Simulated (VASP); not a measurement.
Method: PBEsol GGA, VASP's PBE PAW potentials (set 64) (plane waves; VASP). For the alloy's cell: Run with 400 eV cut-off, 4×4×8 Γ-centred mesh, tetrahedra with Blöchl corrections, potentials Zn S Hg.

```json
[
 {"end member": "HgS (zinc blende)", "E (eV/atom)": "-2.6392", "V (Å³/atom)": "25.52", "gap (eV)": "0.00"},
 {"end member": "ZnS (zinc blende)", "E (eV/atom)": "-3.7936", "V (Å³/atom)": "19.20", "gap (eV)": "2.09"}
]
```

An ordered cell with a fraction 0.75 of the second end member relaxes to

Space group Amm2 (No. 38); a = 3.868 Å, b = 7.764 Å, c = 11.003 Å, α = 90.00°, β = 90.00°, γ = 90.00°

```json
[
 {"atom": "Zn", "site": "2a", "symmetry": "mm2", "x": "0.0000", "y": "0.0000", "z": "0.9991"},
 {"atom": "Zn", "site": "4e", "symmetry": "m..", "x": "0.5000", "y": "0.2528", "z": "0.2499"},
 {"atom": "S", "site": "2b", "symmetry": "mm2", "x": "0.5000", "y": "0.5000", "z": "0.3747"},
 {"atom": "S", "site": "4d", "symmetry": "m..", "x": "0.0000", "y": "0.2356", "z": "0.1320"},
 {"atom": "S", "site": "2b", "symmetry": "mm2", "x": "0.5000", "y": "0.5000", "z": "0.8594"},
 {"atom": "Hg", "site": "2a", "symmetry": "mm2", "x": "0.0000", "y": "0.0000", "z": "0.5030"}
]
```
(The calculation used a cell of 8 atoms; values per cell refer to that cell.)

Unless said otherwise, spin-orbit coupling is left out, though it shifts the bands of the heavy elements here.

Q: Estimate the mixing energy, the deviation from a linear volume and the gap.

A: Its energy is -3.4799 eV/atom, so the mixing energy is 25 meV/atom. The volume of 20.65 Å³/atom lies -0.6 % from the linear mean. The cell is gapped, 1.02 eV.
